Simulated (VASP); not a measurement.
Computed with RPBE GGA, VASP's PBE PAW potentials (set 64) (plane waves; VASP 6.6.1).

VASP ran on this input.

### INCAR
```
EDIFF  =  1E-6   ! SCF stop (eV)
NELM  =  100   ! most electronic steps
LREAL  =  .FALSE.
ALGO  =  Normal   ! blocked Davidson
LORBIT  =  10
NSW  =  60
LASPH  =  .TRUE.
LMAXMIX  =  4   ! l cut-off of mixed one-centre charges
SYSTEM  =  FeO
IBRION  =  2   ! conjugate gradients
ENCUT  =  520
LCHARG  =  .FALSE.
LWAVE  =  .FALSE.
ISIF  =  3   ! ions, shape and volume
ISMEAR  =  1   ! Methfessel-Paxton
PREC  =  Accurate
GGA  =  RP
EDIFFG  =  -0.02
SIGMA  =  0.1   ! width (eV)
MAGMOM  =  3.4 -3.4 0.0 0.0
ISPIN  =  2   ! spin-polarised
```

**POSCAR**
```
FeO
1.0
  4.5250013593   2.4561678361   2.4561678361
  2.4561678361   4.5250013593   2.4561678361
  2.4561678361   2.4561678361   4.5250013593
Fe O
2 2
Cart
  0.0000000000   0.0000000000   0.0000000000
  4.7186685158   4.7186685158   4.7186685158
  2.3593342579   2.3593342579   2.3593342579
  7.0780027736   7.0780027736   7.0780027736
```

KPOINTS:
```
Automatic
0
G
11 11 11
0 0 0
```

POTCAR, in this order: Fe O (PBE.64 set). Program: vasp_std.

Output of the run:

### OUTCAR
```
 ion  position               nearest neighbor table
   1  0.000  0.000  0.000-   4 2.17   4 2.17   4 2.17   3 2.17   3 2.17   3 2.17
   2  0.500  0.500  0.500-   3 2.17   3 2.17   3 2.17   4 2.17   4 2.17   4 2.17
   3  0.250  0.250  0.250-   1 2.17   1 2.17   1 2.17   2 2.17   2 2.17   2 2.17
   4  0.750  0.750  0.750-   2 2.17   2 2.17   2 2.17   1 2.17   1 2.17   1 2.17
  LATTYP: Found a trigonal (rhomboedric) cell.
 ALAT       =     5.7044857945
 COS(alpha) =     0.8684720401
 Subroutine PRICEL returns following result:
  LATTYP: Found a trigonal (rhomboedric) cell.
 ALAT       =     3.2055148757
 COS(alpha) =     0.5834611665
 Subroutine GETGRP returns: Found 12 space group operations
The static configuration has the point symmetry D_3d.
The dynamic configuration has the point symmetry D_3d.
The overall configuration has the point symmetry D_3d.
 Subroutine INISYM returns: Found 12 space group operations
 Subroutine IBZKPT returns following result:
 Found    146 irreducible k-points:

 Following reciprocal coordinates:
            Coordinates               Weight
  0.000000  0.000000  0.000000      1.000000
  0.090909  0.000000  0.000000      6.000000
  0.181818  0.000000  0.000000      6.000000
...
```

File OSZICAR:
```
       N       E                     dE             d eps       ncg     rms          rms(c)
DAV:   1     0.257223814681E+03    0.25722E+03   -0.14003E+04 10608   0.188E+03
DAV:   2     0.884606335621E+01   -0.24838E+03   -0.24001E+03 10624   0.403E+02
DAV:   3    -0.314818677685E+02   -0.40328E+02   -0.38387E+02 15784   0.167E+02
DAV:   4    -0.334677212564E+02   -0.19859E+01   -0.19172E+01 14288   0.357E+01
DAV:   5    -0.335118414531E+02   -0.44120E-01   -0.43895E-01 14846   0.496E+00    0.227E+01
DAV:   6    -0.297451800178E+02    0.37667E+01   -0.73437E+01 16596   0.113E+02    0.265E+01
DAV:   7    -0.282394274595E+02    0.15058E+01   -0.11912E+01 17058   0.746E+01    0.124E+01
DAV:   8    -0.283384226783E+02   -0.98995E-01   -0.14648E+00 11282   0.104E+01    0.769E+00
DAV:   9    -0.283077302472E+02    0.30692E-01   -0.35259E-01 17810   0.128E+01    0.186E+00
DAV:  10    -0.282975683838E+02    0.10162E-01   -0.12260E-01 14840   0.931E+00    0.334E-01
DAV:  11    -0.282990426851E+02   -0.14743E-02   -0.24278E-02 16188   0.157E+00    0.934E-02
DAV:  12    -0.282991416149E+02   -0.98930E-04   -0.51655E-04 14372   0.291E-01    0.574E-02
DAV:  13    -0.282991641252E+02   -0.22510E-04   -0.11115E-04 13426   0.194E-01    0.449E-02
DAV:  14    -0.282991589576E+02    0.51676E-05   -0.44062E-05 16574   0.168E-01    0.147E-02
DAV:  15    -0.282991612077E+02   -0.22501E-05   -0.10538E-05 14036   0.499E-02    0.595E-03
DAV:  16    -0.282991610437E+02    0.16397E-06   -0.63399E-07  5396   0.103E-02
   1 F= -.28299161E+02 E0= -.28298694E+02  d E =-.282992E+02  mag=     0.0000
       N       E                     dE             d eps       ncg     rms          rms(c)
DAV:   1    -0.283021750217E+02   -0.30138E-02   -0.92076E-02 11372   0.382E+00    0.421E-01
DAV:   2    -0.282997042208E+02    0.24708E-02   -0.75492E-03 12070   0.941E-01    0.260E-01
DAV:   3    -0.282996461383E+02    0.58083E-04   -0.76354E-04 15304   0.392E-01    0.114E-01
DAV:   4    -0.282996083347E+02    0.37804E-04   -0.10803E-04 16634   0.116E-01    0.623E-02
DAV:   5    -0.282995920471E+02    0.16288E-04   -0.51650E-05 13402   0.123E-01    0.287E-02
DAV:   6    -0.282995909879E+02    0.10592E-05   -0.60016E-06  9322   0.542E-02    0.840E-03
DAV:   7    -0.282995915476E+02   -0.55972E-06   -0.48658E-06  6208   0.200E-02
   2 F= -.28299592E+02 E0= -.28299103E+02  d E =-.430504E-03  mag=     0.0000
```

**OUTCAR**
```
------------------------ aborting loop because EDIFF is reached ----------------------------------------
  FORCE on cell =-STRESS in cart. coord.  units (eV):
  Direction    XX          YY          ZZ          XY          YZ          ZX
  --------------------------------------------------------------------------------------
  Total        0.0423067      0.0423067      0.0423067      0.0594949      0.0594949      0.0594949
  in kB        1.6839858      1.6839858      1.6839858      2.3681499      2.3681499      2.3681499
  external PRESSURE =       1.6839858 kB  Pullay stress =       0.0000000 kB
  volume of cell :       40.25
      direct lattice vectors                 reciprocal lattice vectors
     4.523810223  2.459105580  2.459105580     0.358190358 -0.126140417 -0.126140417
     2.459105580  4.523810223  2.459105580    -0.126140417  0.358190358 -0.126140417
     2.459105580  2.459105580  4.523810223    -0.126140417 -0.126140417  0.358190358
 POSITION                                       TOTAL-FORCE (eV/Angst)
 -----------------------------------------------------------------------------------
      6.98292      6.98292      4.91821         0.000000      0.000000     -0.000000
      4.72101      4.72101      4.72101        -0.000000     -0.000000     -0.000000
      2.36051      2.36051      2.36051        -0.000000     -0.000000      0.000000
      7.08152      7.08152      7.08152         0.000000      0.000000      0.000000
 -----------------------------------------------------------------------------------
    total drift:                                0.000000     -0.000000     -0.000000
  FREE ENERGIE OF THE ION-ELECTRON SYSTEM (eV)
  ---------------------------------------------------
  free  energy   TOTEN  =       -28.2995915476 eV

  energy  without entropy=      -28.2981252700  energy(sigma->0) =      -28.29910279

 total charge

# of ion       s       p       d       tot
------------------------------------------
    1        0.283   0.345   6.100   6.729
    2        0.283   0.345   6.100   6.729
    3        1.568   3.419   0.000   4.987
    4        1.568   3.419   0.000   4.987
--------------------------------------------------
tot          3.702   7.530  12.200  23.432

 magnetization (x)

# of ion       s       p       d       tot
------------------------------------------
    1        0.003  -0.005   3.449   3.446
    2       -0.003   0.005  -3.449  -3.446
    3        0.000   0.000   0.000   0.000
    4        0.000   0.000   0.000   0.000
--------------------------------------------------
tot          0.000   0.000   0.000   0.000

 reached required accuracy - stopping structural energy minimisation
```
(Selected blocks of OUTCAR.)

File CONTCAR:
```
FeO
   1.00000000000000
     4.5238102230098614    2.4591055798205534    2.4591055798205534
     2.4591055798205534    4.5238102230098614    2.4591055798205534
     2.4591055798205534    2.4591055798205534    4.5238102230098614
  Fe              O
     2     2
Direct
     1.0000000000000000    1.0000000000000000    0.0000000000000000
     0.5000000000000000    0.5000000000000000    0.5000000000000000
     0.2500000000000000    0.2500000000000000    0.2500000000000000
     0.7500000000000000    0.7500000000000000    0.7500000000000000
```

**OUTCAR**
```
 val. band max:        6.1104624554   @ k =   0.3636   0.2727   0.1818

 cond. band min:       6.1307640837   @ k =   0.2727   0.1818   0.0909


 Fermi energy:         6.1265523545

 spin component 1

 k-point     1 :       0.0000    0.0000    0.0000
  band No.  band energies     occupation
      1     -14.2640      1.00000
      2     -13.3844      1.00000
      3      -2.3531      1.00000
      4       0.7799      1.00000
      5       0.7799      1.00000
      6       2.1008      1.00000
      7       2.6818      1.00000
      8       2.8614      1.00000
      9       2.8614      1.00000
     10       3.0634      1.00000
     11       3.0634      1.00000
     12       4.0181      1.00000
     13       4.0182      1.00000
     14       5.6833      1.00000
     15       6.2055      0.01276
     16       6.2055      0.01259
     17       6.9607     -0.00000
     18       7.9271     -0.00000

 k-point     2 :       0.0909    0.0000    0.0000
  band No.  band energies     occupation
      1     -14.1826      1.00000
      2     -13.3572      1.00000
      3      -2.2000      1.00000
      4       0.6639      1.00000
      5       0.8056      1.00000
      6       1.8170      1.00000
      7       2.2611      1.00000
      8       2.5566      1.00000
      9       2.7321      1.00000
     10       3.0727      1.00000
     11       3.2509      1.00000
     12       4.0965      1.00000
     13       4.2286      1.00000
     14       5.7643      1.00000
     15       6.1744      0.14175
     16       6.2718     -0.02971
     17       7.4218     -0.00000
     18       7.8030     -0.00000

 k-point     3 :       0.1818    0.0000    0.0000
  band No.  band energies     occupation
      1     -13.9583      1.00000
      2     -13.2807      1.00000
      3      -1.7829      1.00000
      4       0.3430      1.00000
      5       0.8591      1.00000
      6       0.8730      1.00000
      7       1.5965      1.00000
...
```

The compound is FeO in the rock salt, AFM-II order structure. This run relaxes it. Symmetry was kept, so distortions that lower it aren't found. The start is the result of an earlier pass.
